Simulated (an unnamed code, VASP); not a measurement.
# GaP in two plane-wave programs

Aim: how closely do two programs agree when they are given the same cell, functional and k mesh? The cell is generated by rule, not measured, and may not be a known phase. Of the first pair: The structure shown is the start of the unnamed-code relaxation below; VASP solves that cell, so the two are compared at the walk's first step.

Method: plane waves, with VASP 6.6.1 beside it; PBEsol, in the unnamed code.

## 1. Set-up

It takes space group R3m (No. 160, trigonal). The conventional cell has a = 4.066 Å, b = 4.066 Å, c = 9.252 Å, α = 90.00°, β = 90.00°, γ = 120.00°. Nearest to Ga lie 4 P at 2.31 to 2.47 Å. P has 4 Ga at 2.31 to 2.47 Å nearest. Farther neighbours are not listed.

## 2. The unnamed code: relaxation, PBEsol

The unnamed code runs on its default PAW (the set named soft_2) files.

The two programs are compared at the cell with which this relaxation starts, whose forces are those of its first step.

The input, input.yaml:

```yaml
crystal:
  lattice:
    - [4.066, 0.0, 0.0]
    - [-2.033, 3.5212592918, 0.0]
    - [0.0, 0.0, 9.2523822086]
  atoms:
    - { symbol: Ga, position: [0.0, 0.0, 0.0] }
    - { symbol: P, position: [0.0, 0.0, 0.25] }
    - { symbol: Ga, position: [0.3333333333, 0.6666666667, 0.3333333333] }
    - { symbol: P, position: [0.3333333333, 0.6666666667, 0.5833333333] }
    - { symbol: Ga, position: [0.6666666667, 0.3333333333, 0.6666666667] }
    - { symbol: P, position: [0.6666666667, 0.3333333333, 0.9166666667] }
kpoints:
  mp_grid: { grid: [6, 6, 4] }
scf:
  occupations: { method: fixed }
  max_iter: 120
hamiltonian:
  xc: pbesol
output: {}
relax:
  f_tol: 0.01
  max_steps: 40
  cell: { fix: [a, b, angles] }
```

Command:

```console
$ dft run input.yaml --threads 4 --pin off --max-ram 10240MiB --backend cpu --events-out ev --progress --plain --runs-dir out
```

Numbers of over 12 decimals in the logs are rounded to 6 here.

What it wrote:

```text
Engine: dft, aarch64-unknown-linux-gnu
Pseudopotentials: kind: paw
Pseudopotential: Ga, paw, valence charge 13, recommended cutoff 420 eV (normal), Ga.paw
Pseudopotential: P, paw, valence charge 5, recommended cutoff 420 eV (normal), P.paw
Functional definition: PBEsol
  exchange = pbesol_x
  correlation = pbesol_c
Crystal: 6 atoms, lattice volume = 132.470 Å³
Basis set: ecut = 420 eV, 2599 PW (Γ), exchange–correlation on 60×60×128 points (8 copies of the dense FFT grid, shifted against one another)
Bands: 33, of which v1, the nominal top of the filled ones, is band 27 counted from 1 (26 counted from 0)
Symmetry: 18 space group operations
Space group: R3m (ITA 160), of the structure as read, at distance tolerance 5.1e-5 Å
k-points: 24 of 144 (time reversal used)
Non-local potential: Ga, projectors of the file, l = 0: 2, l = 1: 2, l = 2: 3, l = 3: 1
Non-local potential: P, projectors of the file, l = 0: 2, l = 1: 2, l = 2: 2
PAW form: soft (Blöchl's): semilocal exchange-correlation on the pseudo side does not see the compensation charge
PAW frozen core: Ga, regenerated for the run's functional, and the local potential with it (the file was generated under x = pbe(κ = 0.804, μ = 0.219515), c = pbe(β = 0.066725))
PAW frozen core: P, regenerated for the run's functional, and the local potential with it (the file was generated under x = pbe(κ = 0.804, μ = 0.219515), c = pbe(β = 0.066725))
PAW one-centre angular grid: Ga, 590 points (default); XC on 64 Gauss nodes
PAW one-centre angular grid: P, 110 points (default); XC on 64 Gauss nodes
Initial density: superposition of atomic densities (neutral atoms: chi_scale 0, normalization atom), corrected by the library's trained network
Initial wavefunctions: pseudopotential atomic-orbital guess
Functional: x = pbesol(κ = 0.804, μ = 0.123457), c = pbesol(β = 0.046)
SCF iter   1: F=—  HF=-13451.695588 eV  |F-HF|=—  |Δ(HF+E_count)|=         —  Δρ=4.13e-3  dr2=3.82e-2  ethr=1.77e-3  ⟨swp⟩=5.2  Hψ=2971  notcnv=0  defer=69
preconditioner: auto → Resta (q_TF=auto, 2.349 Å⁻¹)  ε∞=4.1  [insulator: Δε(μ)=0.729 eV  Ē_g=13.517 eV  n_scr=36 (ndim 8)  ℏωp=23.7 eV  f_vac=0.024  ε∞_Penn≈4.1]
SCF iter   2: F=—  HF=-13451.681236 eV  |F-HF|=—  |Δ(HF+E_count)|=   1.44e-2  Δρ=1.98e-3  dr2=7.94e-3  ethr=7.08e-5  ⟨swp⟩=2.4  Hψ=1204  notcnv=0  defer=90
SCF iter   3: F=—  HF=-13451.680145 eV  |F-HF|=—  |Δ(HF+E_count)|=   1.09e-3  Δρ=7.10e-4  dr2=6.67e-4  ethr=1.47e-5  ⟨swp⟩=2.8  Hψ=1494  notcnv=0  defer=66
automatic band count: iteration 3 solves 32 bands in place of 33: the levels show a gap, and the empty bands left out lie too high to hold charge; the band table lists the bands solved (type scf.n_extra_bands for more)
SCF iter   4: F=—  HF=-13451.680043 eV  |F-HF|=—  |Δ(HF+E_count)|=   1.03e-4  Δρ=3.10e-4  dr2=2.22e-4  ethr=1.24e-6  ⟨swp⟩=2.0  Hψ=1455  notcnv=0  defer=65
SCF iter   5: F=—  HF=-13451.680081 eV  |F-HF|=—  |Δ(HF+E_count)|=   3.84e-5  Δρ=1.11e-4  dr2=2.75e-5  ethr=4.11e-7  ⟨swp⟩=2.1  Hψ=1352  notcnv=0  defer=63
SCF iter   6: F=—  HF=-13451.680097 eV  |F-HF|=—  |Δ(HF+E_count)|=   1.60e-5  Δρ=1.96e-5  dr2=6.44e-7  ethr=5.10e-8  ⟨swp⟩=2.0  Hψ=1403  notcnv=0  defer=63
SCF iter   7: F=-13451.680098 eV  HF=-13451.680098 eV  |F-HF|=6.65e-9  |Δ(HF+E_count)|=   1.26e-6  Δρ=2.54e-6  dr2=6.76e-9  ethr=1.85e-10  ⟨swp⟩=5.3  Hψ=2821  notcnv=0
SCF 1 converged in 7 iterations: F = -13451.680098 eV  dr2 = 6.76e-9
  greatest PAW one-centre occupation: 0.994 electrons in one spin orbital (limit 2), on the Ga atom at site 4 (counted from 0), in its partial waves of l = 2
relax step   1: F+E_penalty+E_count = -13451.68009829 eV  Δ(F+E_penalty+E_count) = +0.000e0 eV  max|allowed force component| = 5.498e-1 eV/Å  Δτ_max = 0.0000 Å  P = -5.802 GPa  Ω = 132.470 Å³  fix = [a, b, alpha, beta, gamma]  reactions: a -9.374, b -9.374 GPa  (7 SCF iters, dr2 threshold 1.00e-7 eV, accepted)
[...]
relax step   2: F+E_penalty+E_count = -13451.71947276 eV  Δ(F+E_penalty+E_count) = -3.937e-2 eV  max|allowed force component| = 1.365e-1 eV/Å  Δτ_max = 0.0282 Å  P = -5.294 GPa  Ω = 130.584 Å³  energy of the carried Pulay correction = +3.916e-4 eV  fix = [a, b, alpha, beta, gamma]  reactions: a -8.809, b -8.809 GPa  (6 SCF iters, dr2 threshold 6.00e-7 eV, accepted)
[...]
relax step   3: F+E_penalty+E_count = -13451.72586962 eV  Δ(F+E_penalty+E_count) = -6.397e-3 eV  max|allowed force component| = 1.208e-2 eV/Å  Δτ_max = 0.0019 Å  P = -5.864 GPa  Ω = 131.599 Å³  energy of the carried Pulay correction = +1.802e-4 eV  fix = [a, b, alpha, beta, gamma]  reactions: a -8.850, b -8.850 GPa  (5 SCF iters, dr2 threshold 6.00e-7 eV, accepted)
[...]
relax step   4: F+E_penalty+E_count = -13451.72589202 eV  Δ(F+E_penalty+E_count) = -2.240e-5 eV  max|allowed force component| = 7.444e-4 eV/Å  Δτ_max = 0.0004 Å  P = -5.897 GPa  Ω = 131.653 Å³  energy of the carried Pulay correction = +1.690e-4 eV  fix = [a, b, alpha, beta, gamma]  reactions: a -8.848, b -8.848 GPa  (4 SCF iters, dr2 threshold 2.93e-8 eV, accepted)
[...]
relax step   5: F+E_penalty+E_count = -13451.72573353 eV  Δ(F+E_penalty+E_count) = +1.585e-4 eV  max|allowed force component| = 7.741e-4 eV/Å  Δτ_max = 0.0000 Å  P = -5.897 GPa  Ω = 131.653 Å³  fix = [a, b, alpha, beta, gamma]  reactions: a -8.849, b -8.849 GPa  stress off target by 5.10e-3 GPa on what of the cell is left free  SCF on the basis re-selected at this cell (its energy is not comparable with the rows above)  (6 SCF iters)
basis re-selected at this cell: Δ(F+E_penalty+E_count) = +1.585e-4 eV, ΔP = -0.001 GPa vs the last step (what re-selecting the basis moved, of the pressure what is left beyond the Pulay correction that the steps carried, after the strain that the cell walked since its last selection, with what the two solves' SCF thresholds leave and, on support functions, any second-order correction that the steps lacked; it is no m [...]
SCF converged after 6 iterations
Free energy (F): -13451.725734 eV
Harris-Foulkes:  -13451.725734 eV  (|F-HF|=1.82e-12)
Internal energy: -13451.725734 eV  (E = F + TS)
E sigma→0 (E₀):  -13451.725734 eV
Fermi energy:    6.243797 eV
--- Per-component energies (eV) ---
  E_band       = -223.862419
  E_kinetic    = 551.068063
  E_local      = -6767.411229  (includes V_loc(G=0)·N_el)
  E_nonlocal   = 1380.222106
  E_hartree    = 3111.813306
  E_xc         = -385.005736
  E_vxc        = -351.834614  (∫ρ·V_xc dr)
  E_paw        = -7512.407226  (= ΣΔE_a)
  E_vpaw       = -1259.533063  (= ΣTr[D̂ρ^β])
  E_aug_tail   = -0.000332  (compensation charges beyond the density's cutoff)
  E_ewald      = -3832.731907
  E_core_change = 2.727222  (= ΣΔE_core)
  E_smearing   = -0.000000  (= −TS)
  E_closure    = 0.000000  (closes the sum)
  Σ components = -13451.725734   (vs F -13451.725734, Δ=0.00e0)
--- Forces (eV/Å), atoms counted from 1 ---
  atom   1  Ga    -0.00000000    -0.00000000    -0.00077408
  atom   2  P     -0.00000000     0.00000000     0.00077408
  atom   3  Ga    -0.00000000    -0.00000000    -0.00077408
  atom   4  P      0.00000000     0.00000000     0.00077408
  atom   5  Ga    -0.00000000    -0.00000000    -0.00077408
  atom   6  P      0.00000000     0.00000000     0.00077408
  max |Σ_I F_I| component: 4.20e-9 eV/Å
--- Stress (GPa, compression-positive) ---
       -8.848753       0.000000       0.000000
       -0.000000      -8.848753      -0.000000
        0.000000      -0.000000       0.005098
  P = ⅓ Tr σ = -5.8975 GPa (-58.975 kbar)
--- Relaxed structure (4 steps of the walk, 4 accepted, 1 SCFs on fresh bases) ---
  F+E_penalty+E_count = -13451.72573353 eV   max|allowed force component| = 7.741e-4 eV/Å   (the final SCF, on the basis selected at the relaxed cell)
  cell:  # Å, volume = 131.6529 Å³
    - [4.066000, 0, 0]
    - [-2.033000, 3.521259, 0]
    - [0, 0, 9.195279]
  atoms:
    - { symbol: Ga, position: [-8.331799018980312e-19, 0, -0.00329794] }
    - { symbol: P, position: [8.3317990189803115e-19, 0, 0.253298] }
    - { symbol: Ga, position: [0.333333, 0.666667, 0.330035] }
    - { symbol: P, position: [0.333333, 0.666667, 0.586631] }
    - { symbol: Ga, position: [0.666667, 0.333333, 0.663369] }
    - { symbol: P, position: [0.666667, 0.333333, 0.919965] }
```

Wall time 8.5 s (4 threads of Arm Neoverse V2, shared host); peak memory 0.43 GiB.

In the SCF lines HF is the Harris–Foulkes energy and dr2 the Hartree energy of the density residual, in eV; the loop may stop once dr2 is under the threshold and the program's other checks hold. Hψ counts applications of the Hamiltonian.

## 3. VASP: single point, PBEsol, start cell, pair 1

The same cell, functional and mesh now go to VASP, with its own data sets.

Lines of VASP's logs that name or quote its potential files are left out.

The input, INCAR:

```
SYSTEM = GaP
PREC = Accurate
ENCUT = 400
EDIFF = 1E-06
NELM = 120
ISMEAR = 0
SIGMA = 0.01
LREAL = .FALSE.
ALGO = Normal
GGA = PS
NBANDS = 33
LORBIT = 11
LWAVE = .FALSE.
LCHARG = .FALSE.
ISIF = 2
LASPH = .TRUE.
GGA_COMPAT = .FALSE.
EFERMI = MIDGAP
KPAR = 2
```

The input, POSCAR:

```
GaP
1.0
    4.0660000000      0.0000000000      0.0000000000
   -2.0330000000      3.5212590000      0.0000000000
    0.0000000000      0.0000000000      9.2523820000
Ga P
3 3
Direct
    0.0000000000      0.0000000000      1.0000000000
    0.3333333333      0.6666666667      0.3333333333
    0.6666666667      0.3333333333      0.6666666667
    0.0000000000      0.0000000000      0.2500000180
    0.3333333333      0.6666666667      0.5833333513
    0.6666666667      0.3333333333      0.9166666847
```

The input, KPOINTS:

```
Automatic mesh
0
Gamma
6 6 4
0 0 0
```

The projector-augmented-wave data sets are Ga_d and P (PBE family, release 64).

Command:

```console
$ mpirun -np 2 vasp_std
```

What it wrote:

```text
[banner, memory and clock lines left out]
running    2 mpi-ranks, on    1 nodes
 distrk:  each k-point on    1 cores,    2 groups
 distr:  one band on    1 cores,    1 groups

 POSCAR found type information on POSCAR GaP
 POSCAR found :  2 types and       6 ions
|                                                                             |
|               ----> ADVICE to this user running VASP <----                  |
|                                                                             |
|     You enforced a specific xc type in the INCAR file but a different       |
|     [... a line on the potential file left out ...]
|     I HOPE YOU KNOW WHAT YOU ARE DOING!                                     |
|                                                                             |

 LDA part: xc-table for (Slater+PW92), standard interpolation
 POSCAR, INCAR and KPOINTS ok, starting setup
 FFT: planning ... GRIDC
 FFT: planning ... GRID_SOFT
 FFT: planning ... GRID
 WAVECAR not read
 entering main loop
       N       E                     dE             d eps       ncg     rms          rms(c)
DAV:   1     0.360736278621E+03    0.36074E+03   -0.22530E+04  1681   0.201E+03
DAV:   2     0.188460987699E+02   -0.34189E+03   -0.33303E+03  1712   0.456E+02
DAV:   3    -0.280306966461E+02   -0.46877E+02   -0.46048E+02  1902   0.139E+02
DAV:   4    -0.300230787231E+02   -0.19924E+01   -0.19862E+01  1975   0.302E+01
DAV:   5    -0.300761718287E+02   -0.53093E-01   -0.53058E-01  2238   0.458E+00    0.660E+00
DAV:   6    -0.293661317184E+02    0.71004E+00   -0.15160E+00  2229   0.150E+01    0.393E+00
DAV:   7    -0.292800061972E+02    0.86126E-01   -0.59407E-01  1971   0.380E+00    0.134E+00
DAV:   8    -0.292752676453E+02    0.47386E-02   -0.11740E-01  2040   0.382E+00    0.233E-01
DAV:   9    -0.292745705676E+02    0.69708E-03   -0.13720E-02  2192   0.171E+00    0.114E-01
DAV:  10    -0.292746777733E+02   -0.10721E-03   -0.15497E-03  2052   0.357E-01    0.587E-02
DAV:  11    -0.292748313669E+02   -0.15359E-03   -0.39209E-04  2127   0.104E-01    0.223E-02
DAV:  12    -0.292748162175E+02    0.15149E-04   -0.35409E-05  2146   0.533E-02    0.175E-02
DAV:  13    -0.292748154362E+02    0.78128E-06   -0.18364E-05  1989   0.273E-02    0.529E-03
DAV:  14    -0.292748156924E+02   -0.25620E-06   -0.29058E-06  1582   0.143E-02
   1 F= -.29274816E+02 E0= -.29274816E+02  d E =0.000000E+00
```

[end of part 1 of 2]

[Lines on the potential files, build, host, timing and source positions are cut from VASP's logs without a mark.]

[Logs are printed without paths, hosts, clocks, repeated set-up lines and the standing remarks that a program may print on its own settings, such as how far it seeks lower states.]

[Hosts, paths, dates, database ids (printed as entryN), source tags and the programs' standing remarks are cut or masked in the printed files.]

[VASP runs that did not converge can be left out without a line of their own.]
